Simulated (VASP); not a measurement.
P2O5, 14 atoms in the cell. The cell holds a amorphous, 14 atoms: a = 4.853 Å, b = 5.824 Å, c = 7.061 Å, α = 94.70°, β = 105.95°, γ = 78.24°. The cell was built by a generator and needn't be a form met in nature.

```yaml
Program: VASP 6.6.1
Task: single point
Functional: PBE
Potentials_or_basis: VASP PAW PBE potentials, release 64 (P, O)
Cutoff: 520 eV
k_mesh: 3 × 3 × 2
Occupations: gaussian, width 0.1 eV
Spin: no spin polarisation
Dipole_correction: no
Further_INCAR_settings: ALGO = Fast; EDIFF = 1e-06; NBANDS = 53
```

Potentials or basis: VASP PAW PBE potentials, release 64 (P, O).

Run with:

```bash
$ cat potpaw_PBE.64/P/POTCAR potpaw_PBE.64/O/POTCAR > POTCAR
$ mpirun -np 1 vasp_std > vasp.out
```

Hardware: 1 thread of Intel(R) Xeon(R) 6975P-C (Granite Rapids) (shared host).

Task: Estimate the wall time of this run.

Result: Wall time 93 s on 1 thread of Intel(R) Xeon(R) 6975P-C (Granite Rapids), with other jobs on the host, peak memory 0.3 GiB. Counts: scf iterations 22, k points 10.
